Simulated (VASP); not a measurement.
OSZICAR of a VASP run on TiSe (a trial cell in the wurtzite structure, space group P6_3mc):

### OSZICAR
```
       N       E                     dE             d eps       ncg     rms          rms(c)
DAV:   1     0.348278861185E+03    0.34828E+03   -0.15737E+04   648   0.138E+03
DAV:   2     0.263928589512E+02   -0.32189E+03   -0.31772E+03   638   0.420E+02
DAV:   3    -0.192478518580E+02   -0.45641E+02   -0.45479E+02  1082   0.137E+02
DAV:   4    -0.233220124216E+02   -0.40742E+01   -0.40640E+01   912   0.345E+01
DAV:   5    -0.236680397715E+02   -0.34603E+00   -0.34572E+00   872   0.783E+00    0.137E+01
DAV:   6    -0.186310134737E+02    0.50370E+01   -0.59380E+01   854   0.497E+01    0.561E+00
DAV:   7    -0.183071240963E+02    0.32389E+00   -0.58862E+00   836   0.177E+01    0.233E+00
DAV:   8    -0.183437064861E+02   -0.36582E-01   -0.27668E-01   840   0.310E+00    0.965E-01
DAV:   9    -0.183757862502E+02   -0.32080E-01   -0.79601E-02   972   0.138E+00    0.538E-01
DAV:  10    -0.184054765417E+02   -0.29690E-01   -0.11191E-01   832   0.762E-01    0.284E-01
DAV:  11    -0.184139527679E+02   -0.84762E-02   -0.32031E-02   882   0.393E-01    0.172E-01
DAV:  12    -0.184167784290E+02   -0.28257E-02   -0.14152E-02   884   0.334E-01    0.125E-01
DAV:  13    -0.184182288236E+02   -0.14504E-02   -0.68655E-03   918   0.252E-01    0.102E-01
DAV:  14    -0.184200728833E+02   -0.18441E-02   -0.17850E-02   858   0.293E-01    0.112E-01
DAV:  15    -0.184224339453E+02   -0.23611E-02   -0.59828E-02   794   0.627E-01    0.904E-02
DAV:  16    -0.184233003647E+02   -0.86642E-03   -0.61386E-03   832   0.241E-01    0.511E-02
DAV:  17    -0.184229455362E+02    0.35483E-03   -0.72177E-02   804   0.626E-01    0.758E-02
DAV:  18    -0.184239972965E+02   -0.10518E-02   -0.13239E-02   830   0.341E-01    0.526E-02
DAV:  19    -0.184239787267E+02    0.18570E-04   -0.60480E-04   842   0.155E-01    0.100E-02
DAV:  20    -0.184239711303E+02    0.75964E-05   -0.17666E-04   980   0.381E-02    0.113E-02
DAV:  21    -0.184239831195E+02   -0.11989E-04   -0.17404E-04   818   0.367E-02    0.395E-03
DAV:  22    -0.184239841938E+02   -0.10743E-05   -0.82946E-06   604   0.111E-02    0.244E-03
DAV:  23    -0.184239845216E+02   -0.32778E-06   -0.15838E-06   536   0.525E-03
   1 F= -.18423985E+02 E0= -.18418539E+02  d E =-.108908E-01
```

**Question.** Which electronic solver shows in the log?

**Answer.** It is blocked Davidson (ALGO = Normal, or the opening steps of other solvers). The INCAR had ALGO = Normal.

**Question.** Can the final energy be trusted as converged?

**Answer.** The calculation finished and met its thresholds. It stopped with EDIFF = 1E-6, NELM = 100 (PBE GGA + U (Dudarev), plane waves, VASP's PBE PAW potentials (set 64)).

The structure was generated: TiSe was put into the wurtzite type (P6_3mc), which need not be its known phase. The cell was not relaxed at this level. The run was not spin-polarised, so the energy is converged only for the non-magnetic state; with open d shells on Ti and a U, a magnetic state may well lie lower. The run is one of a series of settings (LDAU = .TRUE., LDAUJ = 0 0, LDAUL = 2 -1, LDAUTYPE = 2, LDAUU = 4.0 0 against the base run), some of them coarse on purpose.
